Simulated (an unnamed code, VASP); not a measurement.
## ZnCdTeSe: VASP beside the unnamed code

Wanted: the spread between two codes on one cell, functional and k mesh. The cell is taken from a series of runs on this material, whose earlier steps may have relaxed, scaled, displaced or heated it; both programs get it as it stands.

Method: plane waves, with VASP 6.6.1 beside it; HSE06, in the unnamed code.

### Step 1. Set-up

The cell holds 12 atoms: 3 Cd, 3 Se, 3 Zn and 3 Te. Its edges and angles: a = 4.249 Å, b = 4.236 Å, c = 17.996 Å, α = 90.0°, β = 90.0°, γ = 90.0°. It derives from CdSe. The structure's axis is c.

Coordinates:

```xyz
12
Lattice="4.2493 0.0000 0.0000 0.0000 4.2361 0.0000 0.0000 0.0000 17.9960" Properties=species:S:1:pos:R:3 pbc="T T T"
Cd    0.0000    0.0000    0.8417
Cd    2.1246    2.1180    3.8590
Cd    0.0000    0.0000    6.8662
Se    2.1246    0.0000    2.3453
Se    0.0000    2.1180    5.3559
Se    2.1246    0.0000    8.3747
Zn    2.1246    2.1180    9.6381
Zn    0.0000    0.0000   12.6165
Zn    2.1246    2.1180   15.6099
Te    0.0000    2.1180   11.1218
Te    2.1246    0.0000   14.1088
Te    0.0000    2.1180   17.0894
```

### Step 2. VASP: single point, HSE06

A single point takes one fixed geometry, so differences don't come from the geometry; what else differs is listed under the comparison.

Lines of VASP's logs that name or quote its potential files are left out.

The run reads the wave functions of an earlier VASP run, which isn't shown here.

INCAR

```
SYSTEM = ZnCdTeSe
PREC = Accurate
ENCUT = 400
EDIFF = 1E-06
NELM = 100
ISMEAR = 0
SIGMA = 0.01
LREAL = .FALSE.
ALGO = Normal
LHFCALC = .TRUE.
AEXX = 0.25
GGA = PE
HFSCREEN = 0.208
LASPH = .TRUE.
NBANDS = 66
PRECFOCK = Fast
LORBIT = 11
LWAVE = .FALSE.
LCHARG = .FALSE.
KPAR = 4
NCORE = 4
ISIF = 2
```

POSCAR

```
ZnCdTeSe
1.0
    4.2492964036      0.0000000000      0.0000000000
    0.0000000000      4.2360690470      0.0000000000
    0.0000000000      0.0000000000     17.9959569019
Cd Se Zn Te
3 3 3 3
Direct
    0.0000000000      0.0000000000      0.0467697432
    0.5000000000      0.5000000000      0.2144357046
    0.0000000000      0.0000000000      0.3815426286
    0.5000000000      0.0000000000      0.1303222771
    0.0000000000      0.5000000000      0.2976188101
    0.5000000000      0.0000000000      0.4653665666
    0.5000000000      0.5000000000      0.5355704829
    0.0000000000      0.0000000000      0.7010753836
    0.5000000000      0.5000000000      0.8674105993
    0.0000000000      0.5000000000      0.6180159297
    0.5000000000      0.0000000000      0.7839960361
    0.0000000000      0.5000000000      0.9496250356
```

KPOINTS

```
Automatic mesh
0
Gamma
4 4 2
0 0 0
```

Potentials, in the order of the species: Cd, Se, Zn and Te (PBE family, release 64).

The run is started by

```console
$ mpirun -np 16 vasp_std
```

Numbers of over 12 decimals in the logs are rounded to 6 here.

What it wrote:

```text
[banner, memory and clock lines left out]
running   16 mpi-ranks, on    1 nodes
 distrk:  each k-point on    4 cores,    4 groups
 distr:  one band on    4 cores,    1 groups

 POSCAR found type information on POSCAR CdSeZnTe
 POSCAR found :  4 types and      12 ions
 LDA part: xc-table for (Slater+PW92), standard interpolation
 found WAVECAR, reading the header
 POSCAR, INCAR and KPOINTS ok, starting setup
 FFT: planning ... GRIDC
 FFT: planning ... GRID_SOFT
 FFT: planning ... GRID
 reading WAVECAR
 the WAVECAR file was read successfully
 initial charge from wavefunction
 entering main loop
       N       E                     dE             d eps       ncg     rms          rms(c)
DAV:   1    -0.394394061556E+02   -0.39439E+02   -0.62223E+00  3048   0.221E+01    0.166E+01
DAV:   2    -0.394326812811E+02    0.67249E-02   -0.10663E+00  2756   0.105E+01    0.114E+01
DAV:   3    -0.394360350615E+02   -0.33538E-02   -0.12793E-01  2816   0.228E+00    0.735E+00
DAV:   4    -0.394347953031E+02    0.12398E-02   -0.87367E-03  2692   0.793E-01    0.440E+00
DAV:   5    -0.394341585748E+02    0.63673E-03   -0.14523E-03  2976   0.185E-01    0.264E+00
DAV:   6    -0.394340124180E+02    0.14616E-03   -0.31932E-04  2542   0.903E-02    0.159E+00
DAV:   7    -0.394339558463E+02    0.56572E-04   -0.35033E-05  2724   0.396E-02    0.950E-01
DAV:   8    -0.394339351887E+02    0.20658E-04   -0.14788E-05  2470   0.235E-02    0.566E-01
DAV:   9    -0.394339280064E+02    0.71823E-05   -0.57371E-06  2318   0.163E-02    0.336E-01
DAV:  10    -0.394339255557E+02    0.24507E-05   -0.20777E-06  1876   0.116E-02    0.200E-01
DAV:  11    -0.394339247450E+02    0.81069E-06   -0.16370E-06  1686   0.841E-03
   1 F= -.39433925E+02 E0= -.39433925E+02  d E =-.506023E-28
```

OUTCAR, selected parts (step 2):

```text
ion  position               nearest neighbor table
   1  0.000  0.000  0.047-   4 2.60   4 2.60  12 2.75  12 2.75
   2  0.500  0.500  0.214-   5 2.60   5 2.60   4 2.60   4 2.60
   3  0.000  0.000  0.382-   5 2.60   5 2.60   6 2.61   6 2.61
   4  0.500  0.000  0.130-   1 2.60   1 2.60   2 2.60   2 2.60
   5  0.000  0.500  0.298-   2 2.60   2 2.60   3 2.60   3 2.60
   6  0.500  0.000  0.465-   7 2.47   7 2.47   3 2.61   3 2.61
   7  0.500  0.500  0.536-   6 2.47   6 2.47  10 2.59  10 2.59
   8  0.000  0.000  0.701-  10 2.59  10 2.59  11 2.60  11 2.60
   9  0.500  0.500  0.867-  12 2.59  12 2.59  11 2.60  11 2.60
  10  0.000  0.500  0.618-   7 2.59   7 2.59   8 2.59   8 2.59
  11  0.500  0.000  0.784-   9 2.60   9 2.60   8 2.60   8 2.60
  12  0.000  0.500  0.950-   9 2.59   9 2.59   1 2.75   1 2.75

  LATTYP: Found a simple orthorhombic cell.
 ALAT       =     4.2360690470
 B/A-ratio  =     1.0031225545
 C/A-ratio  =     4.2482680764

 Subroutine GETGRP returns: Found  4 space group operations
 (whereof  4 operations were pure point group operations)

The static configuration has the point symmetry C_2v.

 Found     18 irreducible k-points:

   k-points           NKPTS =     18   k-points in BZ     NKDIM =     32   number of bands    NBANDS=     66

   dimension x,y,z NGX =    28 NGY =   28 NGZ =  120
   dimension x,y,z NGXF=    56 NGYF=   56 NGZF=  240

   ENCUT  =  400.0 eV  29.40 Ry    5.42 a.u.   6.93  6.91 29.35*2*pi/ulx,y,z

   NELECT =     108.0000    total number of electrons

 k-points in reciprocal lattice and weights: Automatic mesh
   0.00000000  0.00000000  0.00000000       0.031
   0.25000000  0.00000000  0.00000000       0.062
   0.50000000  0.00000000  0.00000000       0.031
   0.00000000  0.25000000  0.00000000       0.062
   0.25000000  0.25000000  0.00000000       0.125
   0.50000000  0.25000000  0.00000000       0.062
   0.00000000  0.50000000  0.00000000       0.031
   0.25000000  0.50000000  0.00000000       0.062
   0.50000000  0.50000000  0.00000000       0.031
[...]
0.25000000  0.50000000  0.50000000       0.062
   0.50000000  0.50000000  0.50000000       0.031

  exchange ACFDT corr.  =         0.00000000  see jH, gK, PRB 81, 115126

 average (electrostatic) potential at core
       1 -32.4120       2 -32.3674       3 -32.3678       4 -51.5779       5 -51.5635
       6 -51.6372       7 -29.0606       8 -29.0570       9 -29.0532      10 -87.3432
      11 -87.3497      12 -87.2726

 E-fermi :   2.2537

 k-point     1 :       0.0000    0.0000    0.0000
  band No.  band energies     occupation
    ...
     50       1.2208      2.00000
     51       1.2933      2.00000
     52       1.8978      2.00000
     53       2.0345      2.00000
     54       2.1785      2.00000
     55       3.7859      0.00000
     56       5.2152      0.00000
     57       5.3710      0.00000
     58       5.4507      0.00000
     59       5.6098      0.00000
    ...

 k-point     2 :       0.2500    0.0000    0.0000
  band No.  band energies     occupation
    ...
     50       1.0313      2.00000
     51       1.3110      2.00000
     52       1.3642      2.00000
     53       1.4369      2.00000
     54       2.0338      2.00000
     55       5.0196      0.00000
     56       5.1383      0.00000
     57       5.6798      0.00000
     58       5.8859      0.00000
     59       6.1487      0.00000
    ...

 k-point     3 :       0.5000    0.0000    0.0000
  band No.  band energies     occupation
    ...
     50       0.7362      2.00000
     51       0.7809      2.00000
     52       1.1931      2.00000
     53       1.2049      2.00000
     54       1.7337      2.00000
     55       5.0626      0.00000
     56       5.3014      0.00000
     57       5.5462      0.00000
     58       5.6014      0.00000
     59       6.3630      0.00000
    ...

  Total        8.1194627      7.8817278      7.5181509      0.0000000      0.0000000      0.0000000
  in kB       40.1589986     38.9831576     37.1849002      0.0000000      0.0000000      0.0000000
  external PRESSURE =      38.7756855 kB  Pullay stress =       0.0000000 kB

  energy-cutoff  :      400.00
  volume of cell :      323.93
      direct lattice vectors                 reciprocal lattice vectors
     4.249296404  0.000000000  0.000000000     0.235333078  0.000000000  0.000000000
     0.000000000  4.236069047  0.000000000     0.000000000  0.236067918  0.000000000
     0.000000000  0.000000000 17.995956902     0.000000000  0.000000000  0.055568037

 POSITION                                       TOTAL-FORCE (eV/Angst)
 -----------------------------------------------------------------------------------
      0.00000      0.00000      0.84167         0.000000      0.000000     -0.020496
      2.12465      2.11803      3.85898         0.000000      0.000000     -0.016545
      0.00000      0.00000      6.86622         0.000000      0.000000     -0.004141
      2.12465      0.00000      2.34527         0.000000      0.000000      0.003959
      0.00000      2.11803      5.35594         0.000000      0.000000      0.012148
      2.12465      0.00000      8.37472         0.000000      0.000000      0.031740
      2.12465      2.11803      9.63810         0.000000      0.000000     -0.017466
      0.00000      0.00000     12.61652         0.000000      0.000000      0.011693
      2.12465      2.11803     15.60988         0.000000      0.000000      0.005853
      0.00000      2.11803     11.12179         0.000000      0.000000      0.004976
      2.12465      0.00000     14.10876         0.000000      0.000000     -0.006105
      0.00000      2.11803     17.08941         0.000000      0.000000     -0.005616
 -----------------------------------------------------------------------------------
    total drift:                                0.000002      0.000000      0.004470

  FREE ENERGIE OF THE ION-ELECTRON SYSTEM (eV)
  ---------------------------------------------------
  free  energy   TOTEN  =       -39.4339247450 eV

  energy  without entropy=      -39.4339247450  energy(sigma->0) =      -39.43392475

 total charge
# of ion       s       p       d       tot
------------------------------------------
    1        0.441   0.344   9.582  10.367
    2        0.425   0.333   9.595  10.353
    3        0.426   0.334   9.593  10.353
    4        1.448   2.479   0.023   3.950
    5        1.448   2.483   0.023   3.954
    6        1.447   2.481   0.025   3.953
    7        0.509   0.444   9.811  10.765
    8        0.528   0.468   9.798  10.794
    9        0.527   0.466   9.800  10.792
   10        1.303   2.292   0.030   3.625
   11        1.303   2.285   0.030   3.618
   12        1.305   2.286   0.027   3.618
--------------------------------------------------
tot         11.110  16.696  58.336  86.143

[... 3 further parts left out ...]
```

The run ends at a pressure of 3.88 GPa, with forces up to 0.032 eV/Å.

(Continued in part 2 of 2.)

[Lines on the potential files, build, host, timing and source positions are cut from VASP's logs without a mark.]

[Logs are printed without paths, hosts, clocks, repeated set-up lines and the standing remarks that a program may print on its own settings, such as how far it seeks lower states.]

[Hosts, paths, dates, database ids (printed as entryN), source tags and the programs' standing remarks are cut or masked in the printed files.]

[VASP runs that did not converge can be left out without a line of their own.]
